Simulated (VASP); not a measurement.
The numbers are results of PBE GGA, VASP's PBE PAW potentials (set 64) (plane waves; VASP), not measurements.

VASP input:

### INCAR
```
SYSTEM = MoSi2
PREC = Accurate; ENCUT = 480; LREAL = .FALSE.
LASPH = .TRUE.
EDIFF = 1E-7; NELM = 100; ALGO = Normal
LMAXMIX = 4
ISMEAR = 1; SIGMA = 0.1
GGA = PE
ISIF = 2
LWAVE = .FALSE.; LCHARG = .FALSE.
```

### POSCAR
```
MoSi2
4.5638950
 -0.3523675116   0.3541293492   0.8662732801
  0.3523675116  -0.3541293492   0.8662732801
  0.3523675116   0.3541293492  -0.8662732801
Si Mo
2 1
Cartesian
  0.0000000000  -0.0000000000   1.1519736615
 -0.0000000000   0.0000000000   0.5805728987
  0.0000000000   0.0000000000   0.0000000000
```

### KPOINTS
```
Automatic mesh
0
Gamma
12 12 12
0 0 0
```

POTCAR, in this order: Si Mo_sv (PBE.64 set). Program: vasp_std.

The run wrote:

File OSZICAR:
```
       N       E                     dE             d eps       ncg     rms          rms(c)
DAV:   1     0.115980082334E+03    0.11598E+03   -0.10984E+04  8416   0.131E+03
DAV:   2    -0.212740680609E+02   -0.13725E+03   -0.13556E+03 10353   0.325E+02
DAV:   3    -0.241668037791E+02   -0.28927E+01   -0.28180E+01 11235   0.426E+01
DAV:   4    -0.241820536368E+02   -0.15250E-01   -0.15252E-01  9632   0.352E+00
DAV:   5    -0.241821821806E+02   -0.12854E-03   -0.12854E-03 11396   0.304E-01    0.205E+01
DAV:   6    -0.234318957293E+02    0.75029E+00   -0.78881E+00  9751   0.189E+01    0.443E+00
DAV:   7    -0.232943673691E+02    0.13753E+00   -0.12409E+00  9452   0.704E+00    0.428E+00
DAV:   8    -0.232590993443E+02    0.35268E-01   -0.12620E-01 10024   0.295E+00    0.458E-01
DAV:   9    -0.232583918011E+02    0.70754E-03   -0.24456E-03 10367   0.440E-01    0.255E-01
DAV:  10    -0.232583564160E+02    0.35385E-04   -0.80502E-04  9982   0.263E-01    0.585E-02
DAV:  11    -0.232583413528E+02    0.15063E-04   -0.31242E-04  9870   0.139E-01    0.429E-02
DAV:  12    -0.232583350680E+02    0.62847E-05   -0.31203E-05  9500   0.409E-02    0.109E-02
DAV:  13    -0.232583345930E+02    0.47505E-06   -0.16716E-06 11158   0.783E-03    0.127E-03
DAV:  14    -0.232583344853E+02    0.10772E-06   -0.45978E-08  5061   0.156E-03    0.921E-04
DAV:  15    -0.232583344522E+02    0.33031E-07   -0.36111E-09  4424   0.480E-04
   1 F= -.23258334E+02 E0= -.23258191E+02  d E =-.430610E-03
```

File OUTCAR:
```
------------------------ aborting loop because EDIFF is reached ----------------------------------------
  FORCE on cell =-STRESS in cart. coord.  units (eV):
  Direction    XX          YY          ZZ          XY          YZ          ZX
  --------------------------------------------------------------------------------------
  Total       -0.1791448     -0.5401068     -0.5951570     -0.0000000      0.0000000      0.0000000
  in kB       -6.9828906    -21.0528352    -23.1986408     -0.0000000      0.0000000      0.0000000
  external PRESSURE =     -17.0781222 kB  Pullay stress =       0.0000000 kB
  volume of cell :       41.10
      direct lattice vectors                 reciprocal lattice vectors
    -1.608168325  1.616209166  3.953580292     0.000000000  0.309365898  0.126467648
     1.608168325 -1.616209166  3.953580292     0.310912727  0.000000000  0.126467648
     1.608168325  1.616209166 -3.953580292     0.310912727  0.309365898  0.000000000
 POSITION                                       TOTAL-FORCE (eV/Angst)
 -----------------------------------------------------------------------------------
      0.00000      0.00000      5.25749        -0.000000     -0.000000     -0.013247
      0.00000      0.00000      2.64967         0.000000      0.000000      0.013247
      0.00000      0.00000      0.00000         0.000000     -0.000000     -0.000000
 -----------------------------------------------------------------------------------
    total drift:                               -0.000000      0.000000     -0.000000
  FREE ENERGIE OF THE ION-ELECTRON SYSTEM (eV)
  ---------------------------------------------------
  free  energy   TOTEN  =       -23.2583344522 eV

  energy  without entropy=      -23.2579038423  energy(sigma->0) =      -23.25819092
```
(Selected blocks of OUTCAR.)

The compound is MoSi2 in the MoSi2 type structure. This cell was strained or had an atom moved on purpose.
